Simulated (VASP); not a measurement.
Write the native input for VASP 6.6.1 that does the following.

| Quantity | Value |
| --- | --- |
| Task | single point |
| Functional | PBE |
| Potentials or basis | VASP PAW PBE potentials, release 64 (Cd, Ni) |
| Cutoff | 520 eV |
| k mesh | 7 × 7 × 7 |
| Occupations | fermi-dirac, width 0.05 eV |
| Spin | collinear spin, ferromagnetic start |
| Starting moments | [0.0, 0.0, 1.0] μB |
| Further INCAR settings | ALGO = Normal; EDIFF = 1e-07; NBANDS = 28 |

The structure of Cd2Ni lies in POSCAR:

```
Cd2Ni
1.0
    2.2586202200      1.3040149900      3.4438874300
   -2.2586202200      1.3040149900      3.4438874300
    0.0000000000     -2.6080299800      3.4438874300
Cd Ni
2 1
Direct
    0.0595662400      0.0595662400      0.0595662400
    0.3764477100      0.3764477100      0.3764477100
    0.7703181200      0.7703181200      0.7703181200
```

The cell was built by a generator and needn't be a form met in nature.

These files were run (other wordings do the same):

INCAR

```
  PREC = Accurate
  ENCUT = 520
  EDIFF = 1E-7
  ISMEAR = -1
  SIGMA = 0.05
  LREAL = F
  LASPH = T
  NELM = 120
  ALGO = Normal
  ISIF = 2
  LWAVE = F
  LCHARG = F
  ISPIN = 2
  MAGMOM = 0 0 1
  LORBIT = 11
  LMAXMIX = 4
  GGA = PE
  NBANDS = 28
```

KPOINTS

```
Automatic mesh
0
Gamma
  7 7 7
```

Potentials or basis: VASP PAW PBE potentials, release 64 (Cd, Ni).

Run with:

```sh
$ cat potpaw_PBE.64/Cd/POTCAR potpaw_PBE.64/Ni/POTCAR > POTCAR
$ mpirun -np 1 vasp_std > vasp.out
```

It gave:

```json
{"Pressure": "7.1 GPa", "Largest force": "0.264 eV/Å", "Band gap on the k mesh": "none (metal or under the smearing width)", "Net moment": "0.00 μB per cell", "Valence electrons inside the program's atomic spheres": "Cd 10.46, 10.43; Ni 9.12"}
```

Run time: 88 s on 1 thread of Intel(R) Xeon(R) Platinum 8259CL CPU @ 2.50GHz (Skylake/Cascade Lake), with other jobs on the host, peak memory 0.27 GiB.
